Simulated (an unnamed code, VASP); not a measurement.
# GaH3 in two plane-wave programs

Wanted: the spread between two codes on one cell, functional and k mesh. The cell is generated by rule, not measured, and may not be a known phase. The cell is taken from a series of runs on this material, whose earlier steps may have relaxed, scaled, displaced or heated it; both programs get it as it stands.

Main program and level: unnamed code; plane waves, with VASP 6.6.1 beside it; LDA.

The structure was built from a prototype and need not be the compound's stable phase.

## Step 1: Starting point

The structure is trigonal, space group R-3c (No. 167). The conventional cell has a = 4.384 Å, b = 4.384 Å, c = 11.877 Å, α = 90.00°, β = 90.00°, γ = 120.00°. Nearest to Ga lie 6 H at 1.73 Å. Nearest to H lie 2 Ga at 1.73 Å. Farther neighbours are not listed.

## Step 2: unnamed code: zone-centre phonons, LDA

The unnamed code runs on its default PAW (the set named soft_2) files.

Second derivatives magnify differences that forces hide, and they need a tight electronic threshold.

The input, input.yaml:

```yaml
crystal:
  lattice:
    - [2.1920027886, 1.2655534001, 3.9591646606]
    - [-2.1920027886, 1.2655534001, 3.9591646606]
    - [0.0, -2.5311068002, 3.9591646606]
  atoms:
    - { symbol: Ga, position: [0.0, 0.0, 0.0] }
    - { symbol: Ga, position: [0.5, 0.5, 0.5] }
    - { symbol: H, position: [0.75, 0.3982110693, 0.1017889307] }
    - { symbol: H, position: [0.25, 0.6017889307, 0.8982110693] }
    - { symbol: H, position: [0.8982110693, 0.25, 0.6017889307] }
    - { symbol: H, position: [0.1017889307, 0.75, 0.3982110693] }
    - { symbol: H, position: [0.6017889307, 0.8982110693, 0.25] }
    - { symbol: H, position: [0.3982110693, 0.1017889307, 0.75] }
kpoints:
  mp_grid: { grid: [9, 9, 9] }
hamiltonian:
  xc: lda
scf:
  occupations: { method: methfessel_paxton, width: 0.15 }
output:
  eigenvalues: true
phonons:
  method: dfpt
```

Started as:

```bash
dft run input.yaml --threads 4 --pin off --max-ram 7168MiB --backend cpu --events-out ev --progress --plain --runs-dir out
```

Numbers of over 12 decimals in the logs are rounded to 6 here.

The log of the run:

```text
Engine: dft, aarch64-unknown-linux-gnu
Pseudopotentials: kind: paw
Pseudopotential: Ga, paw, valence charge 13, recommended cutoff 420 eV (normal), Ga.paw
Pseudopotential: H, paw, valence charge 1, recommended cutoff 420 eV (normal), H.paw
Functional definition: SPW92
  exchange = slater_x
  correlation = pw_c
Crystal: 8 atoms, lattice volume = 65.899 Å³
Basis set: ecut = 420 eV, 1297 PW (Γ), exchange–correlation on 64×64×64 points (8 copies of the dense FFT grid, shifted against one another)
Bands: 24, of which v1, the nominal top of the filled ones, is band 16 counted from 1 (15 counted from 0)
Symmetry: 12 space group operations
k-points: 365 of 729 (irreducible under 1 space group operation, time reversal used)
Non-local potential: Ga, projectors of the file, l = 0: 2, l = 1: 2, l = 2: 3, l = 3: 1
Non-local potential: H, projectors of the file, l = 0: 2, l = 1: 1
PAW form: soft (Blöchl's): semilocal exchange-correlation on the pseudo side does not see the compensation charge
PAW frozen core: Ga, regenerated for the run's functional, and the local potential with it (the file was generated under x = pbe(κ = 0.804, μ = 0.219515), c = pbe(β = 0.066725))
PAW one-centre angular grid: Ga, 590 points (default); XC on 64 Gauss nodes
PAW one-centre angular grid: H, 110 points (default); XC on 64 Gauss nodes
Initial density: superposition of atomic densities (neutral atoms: chi_scale 0, normalization atom), corrected by the library's trained network
Initial wavefunctions: pseudopotential atomic-orbital guess
Functional: x = slater, c = lda
SCF iter   1: F=—  HF=-7505.859754 eV  |F-HF|=—  |Δ(HF+E_count)|=         —  Δρ=1.41e-2  dr2=7.38e-2  ethr=1.77e-3  ⟨swp⟩=5.0  Hψ=36691  notcnv=0  defer=35
preconditioner: auto → Kerker (q_TF=auto, 2.419 Å⁻¹)  [metal: Δε(μ)=0.020 eV  Ē_g=17.624 eV  σ=0.150 eV  W_gap=0.11  n_scr=14 (ndim 8)  ℏωp=25.9 eV  f_vac=0.008  D(μ)=1.07/eV (n_scr^D=2)]
SCF iter   2: F=—  HF=-7505.840662 eV  |F-HF|=—  |Δ(HF+E_count)|=   1.91e-2  S|Δr|=    0.00e0  Δρ=7.07e-3  dr2=2.13e-2  ethr=2.31e-4  ⟨swp⟩=1.0  Hψ=11680  notcnv=0  defer=44
SCF iter   3: F=—  HF=-7505.834351 eV  |F-HF|=—  |Δ(HF+E_count)|=   6.31e-3  S|Δr|=    0.00e0  Δρ=1.13e-3  dr2=7.56e-4  ethr=6.66e-5  ⟨swp⟩=2.0  Hψ=9976  notcnv=0  defer=44
SCF iter   4: F=—  HF=-7505.833631 eV  |F-HF|=—  |Δ(HF+E_count)|=   7.20e-4  S|Δr|=    0.00e0  Δρ=5.77e-4  dr2=2.30e-4  ethr=2.36e-6  ⟨swp⟩=2.3  Hψ=13395  notcnv=0  defer=44
SCF iter   5: F=—  HF=-7505.833662 eV  |F-HF|=—  |Δ(HF+E_count)|=   3.13e-5  S|Δr|=    0.00e0  Δρ=1.15e-4  dr2=1.27e-5  ethr=7.18e-7  ⟨swp⟩=2.4  Hψ=9989  notcnv=0  defer=44
SCF iter   6: F=—  HF=-7505.833664 eV  |F-HF|=—  |Δ(HF+E_count)|=   1.37e-6  S|Δr|=    0.00e0  Δρ=2.74e-5  dr2=7.53e-7  ethr=3.96e-8  ⟨swp⟩=2.5  Hψ=10787  notcnv=0  defer=44
SCF iter   7: F=—  HF=-7505.833664 eV  |F-HF|=—  |Δ(HF+E_count)|=   1.81e-7  S|Δr|=    0.00e0  Δρ=7.12e-6  dr2=2.21e-8  ethr=2.35e-9  ⟨swp⟩=2.9  Hψ=13330  notcnv=0  defer=44
SCF iter   8: F=—  HF=-7505.833664 eV  |F-HF|=—  |Δ(HF+E_count)|=   7.82e-9  S|Δr|=    0.00e0  Δρ=1.55e-6  dr2=8.69e-10  ethr=6.91e-11  ⟨swp⟩=1.8  Hψ=8883  notcnv=0  defer=44
SCF iter   9: F=—  HF=-7505.833664 eV  |F-HF|=—  |Δ(HF+E_count)|=  7.70e-10  S|Δr|=    0.00e0  Δρ=3.36e-7  dr2=8.47e-11  ethr=2.72e-12  ⟨swp⟩=2.0  Hψ=11787  notcnv=0  defer=44
SCF iter  10: F=-7505.833664 eV  HF=-7505.833664 eV  |F-HF|=9.09e-13  |Δ(HF+E_count)|=  1.82e-12  S|Δr|=    0.00e0  Δρ=5.56e-8  dr2=1.67e-12  ethr=1.00e-12  ⟨swp⟩=9.3  Hψ=43458  notcnv=0
SCF 1 converged in 10 iterations: F = -7505.833664 eV  dr2 = 1.67e-12
  greatest PAW one-centre occupation: 0.995 electrons in one spin orbital (limit 2), on the Ga atom at site 0 (counted from 0), in its partial waves of l = 2
DFPT response loops at Γ: preconditioner auto → Kerker (q_TF=auto, 2.419 Å⁻¹) (partly filled bands, converged f_vac=0.000); β = 1.00, the filter's whole step (`scf.mixing.beta` (0.50) is not read by the response loops under this deck's `scf.mixing.preconditioner`; to damp them name `kerker` or `kerker_dos`, under which they read `scf.mixing.beta`, and type it under 1.00, their step now; both keys bind the ground state too); Broyden in place of MSR1
SCF converged after 10 iterations
Stability not checked: this state was not tested for a lower state beside it, because cold or Methfessel-Paxton smearing, or corrected tetrahedra, fill the levels in a way that the test cannot read (fill_not_monotonic; see scf.lower_state_search)
Free energy (F): -7505.833664 eV
Harris-Foulkes:  -7505.833664 eV  (|F-HF|=9.09e-13)
Internal energy: -7505.833169 eV  (E = F + TS)
E sigma→0 (E₀):  -7505.833540 eV
Entropy (-TS):   -0.000495 eV (-0.062 meV/atom)
Fermi energy:    4.216531 eV
--- Per-component energies (eV) ---
  E_band       = -205.526519
  E_kinetic    = 312.085597
  E_local      = -4342.448809  (includes V_loc(G=0)·N_el)
  E_nonlocal   = 864.597169
  E_hartree    = 1991.257626
  E_xc         = -189.406722
  E_vxc        = -185.006144  (∫ρ·V_xc dr)
  E_paw        = -3831.845072  (= ΣΔE_a)
  E_vpaw       = -837.262677  (= ΣTr[D̂ρ^β])
  E_aug_tail   = -0.006910  (compensation charges beyond the density's cutoff)
  E_ewald      = -2313.523006
  E_core_change = 3.456960  (= ΣΔE_core)
  E_smearing   = -0.000495  (= −TS)
  E_closure    = 0.000000  (closes the sum)
  Σ components = -7505.833664   (vs F -7505.833664, Δ=0.00e0)
--- Band table (eV; the first three rows and the last of 365) ---
  k-point 0: bands = [... 12 lower, 1.2671, 1.2671, 2.6938, 4.3368, 4.3368, 8.2874, 8.2874, 9.6912, ... 4 higher]
  k-point 1: bands = [... 12 lower, 0.6803, 1.2569, 3.3561, 3.9869, 4.1583, 8.0162, 8.5337, 9.4853, ... 4 higher]
  k-point 2: bands = [... 12 lower, 0.7450, 1.2586, 3.1870, 3.6427, 4.3575, 7.3723, 8.8649, 9.5618, ... 4 higher]
  k-point 364: bands = [... 12 lower, 0.5275, 1.2294, 2.0999, 2.9127, 5.9920, 6.3915, 10.2670, 11.5254, ... 4 higher]
--- Phonons (Γ-DFPT): 4 representative perturbations + reference, on 365 of 729 k-points (Σ response iterations 17) ---
  k mesh reduced under 1 symmetry operation, with k and −k counted as one. Each operation leaves every solved perturbation unchanged. A smaller set is not used because it would not reduce the number of displacements times k-points to solve
  ASR residual: 1.196e-5 → 0.000e0 eV/Å²; symmetrization residual: 5.114e-6 eV/Å²
  ASR residual per site (eV/Å²): 1.16e-5 1.16e-5 1.13e-5 1.13e-5 1.13e-5 1.13e-5 1.20e-5 1.20e-5
  Γ frequencies (cm⁻¹): 0.00 0.00 0.00 121.95 121.95 193.94 351.67 361.28 361.28 514.67 514.67 761.00 761.87 766.90 766.90 871.43 871.43 899.35 978.21 978.21 1477.15 1526.15 1526.15 1743.37
  non-analytic LO–TO correction: not included (Born effective charges unavailable; polar crystals: no LO–TO splitting at Γ)
```

It took 67 s on 4 threads of Arm Neoverse V2, shared host; peak memory 1.8 GiB.

The column dr2 measures how far the density is from self-consistency, as an energy; F and HF (Harris–Foulkes) agree once it is small.

(Continued in part 2 of 2.)

[Lines on the potential files, build, host, timing and source positions are cut from VASP's logs without a mark.]

[Logs are printed without paths, hosts, clocks, repeated set-up lines and the standing remarks that a program may print on its own settings, such as how far it seeks lower states.]

[Hosts, paths, dates, database ids (printed as entryN), source tags and the programs' standing remarks are cut or masked in the printed files.]

[VASP runs that did not converge can be left out without a line of their own.]
